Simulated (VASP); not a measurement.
Level of theory: PBE GGA, VASP's PBE PAW potentials (set 64) (plane waves; VASP 6.6.1).

A VASP calculation is set up with these files.

KPOINTS:
```
Automatic mesh
0
Gamma
5 5 1
0 0 0
```

INCAR:
```
ALGO = Normal
EDIFF = 1E-8
ENCUT = 300
GGA = PE
IBRION = 8
ISIF = 2
ISMEAR = 0
LASPH = T
LCHARG = F
LEPSILON = T
LMAXMIX = 4
LREAL = F
LWAVE = F
NELM = 100
NSW = 1
PREC = Accurate
SIGMA = 0.272
SYSTEM = ZrS2
```

POSCAR:
```
ZrS2
1.0
  3.7105410000   0.0000000000   0.0000000000
 -1.8552710000   3.2134230000   0.0000000000
  0.0000000000   0.0000000000  16.9473320000
Zr S
1 2
Cartesian
  0.0000000000   0.0000000000   8.4736660000
 -0.0000021886   2.1422830711   9.9473382014
  1.8552721886   1.0711399289   6.9999937986
```

POTCAR, in this order: Zr_sv S (PBE.64 set). Program: vasp_std.

What VASP printed:

### OUTCAR
```


   1 f  =    9.738760 THz    61.190436 2PiTHz  324.850079 cm-1    40.276258 meV
             X         Y         Z           dx          dy          dz
      0.000000  0.000000  8.473666    -0.000000   -0.000000   -0.642202
     -0.000002  2.142283  9.947338    -0.000000   -0.000000    0.542023
      1.855272  1.071140  6.999994     0.000000    0.000000    0.542023

   2 f  =    8.868696 THz    55.723659 2PiTHz  295.827848 cm-1    36.677962 meV
             X         Y         Z           dx          dy          dz
      0.000000  0.000000  8.473666    -0.000000   -0.000000   -0.000000
     -0.000002  2.142283  9.947338    -0.000000   -0.000000    0.707107
      1.855272  1.071140  6.999994     0.000000    0.000000   -0.707107

   3 f  =    6.866799 THz    43.145374 2PiTHz  229.051776 cm-1    28.398788 meV
             X         Y         Z           dx          dy          dz
      0.000000  0.000000  8.473666    -0.000000    0.000000    0.000000
     -0.000002  2.142283  9.947338    -0.380388    0.596075    0.000000
      1.855272  1.071140  6.999994     0.380388   -0.596075    0.000000

   4 f  =    6.866798 THz    43.145366 2PiTHz  229.051737 cm-1    28.398783 meV
             X         Y         Z           dx          dy          dz
      0.000000  0.000000  8.473666     0.000000   -0.000000   -0.000000
     -0.000002  2.142283  9.947338     0.596075    0.380388    0.000000
      1.855272  1.071140  6.999994    -0.596075   -0.380388   -0.000000

   5 f  =    2.886986 THz    18.139468 2PiTHz   96.299487 cm-1    11.939609 meV
             X         Y         Z           dx          dy          dz
      0.000000  0.000000  8.473666     0.351426   -0.550691   -0.000000
     -0.000002  2.142283  9.947338    -0.288001    0.451304   -0.000000
      1.855272  1.071140  6.999994    -0.288001    0.451304   -0.000000

   6 f  =    2.886986 THz    18.139465 2PiTHz   96.299471 cm-1    11.939607 meV
             X         Y         Z           dx          dy          dz
      0.000000  0.000000  8.473666     0.550691    0.351426   -0.000000
     -0.000002  2.142283  9.947338    -0.451304   -0.288001   -0.000000
      1.855272  1.071140  6.999994    -0.451304   -0.288001   -0.000000

   7 f/i=    0.003793 THz     0.023834 2PiTHz    0.126533 cm-1     0.015688 meV
             X         Y         Z           dx          dy          dz
      0.000000  0.000000  8.473666    -0.000000    0.000000   -0.766536
     -0.000002  2.142283  9.947338    -0.000000    0.000000   -0.454105
      1.855272  1.071140  6.999994    -0.000000    0.000000   -0.454105

   8 f/i=    0.040816 THz     0.256452 2PiTHz    1.361460 cm-1     0.168799 meV
             X         Y         Z           dx          dy          dz
      0.000000  0.000000  8.473666    -0.638242   -0.407293    0.000000
     -0.000002  2.142283  9.947338    -0.389398   -0.248494    0.000000
      1.855272  1.071140  6.999994    -0.389398   -0.248494    0.000000

   9 f/i=    0.040816 THz     0.256452 2PiTHz    1.361460 cm-1     0.168799 meV
             X         Y         Z           dx          dy          dz
      0.000000  0.000000  8.473666     0.407293   -0.638242   -0.000000
     -0.000002  2.142283  9.947338     0.248494   -0.389398   -0.000000
      1.855272  1.071140  6.999994     0.248494   -0.389398   -0.000000

 ELASTIC MODULI CONTR FROM IONIC RELAXATION (kBar)
 Direction    XX          YY          ZZ          XY          YZ          ZX
 --------------------------------------------------------------------------------
 XX        -121.7135    -91.5073   -197.7828      0.0000     59.0272     -0.0000
 YY         -91.5073   -121.7135   -197.7828      0.0000    -59.0272      0.0000
 ZZ        -197.7828   -197.7828   -366.9252      0.0000     -0.0000      0.0000
 XY           0.0000      0.0000      0.0000    -15.1031      0.0000     52.5413
 YZ          59.0272    -59.0272     -0.0000      0.0000   -230.6944      0.0000
 ZX          -0.0000      0.0000      0.0000     52.5413      0.0000   -182.7829
 --------------------------------------------------------------------------------
```
(Selected blocks of OUTCAR.)

At this cut-off the stress carries a Pulay error, which pulls relaxed volumes low. The cell holds a wide vacuum, so values per volume refer to the whole cell.

The cell is a sheet with vacuum, built from a generated structure.
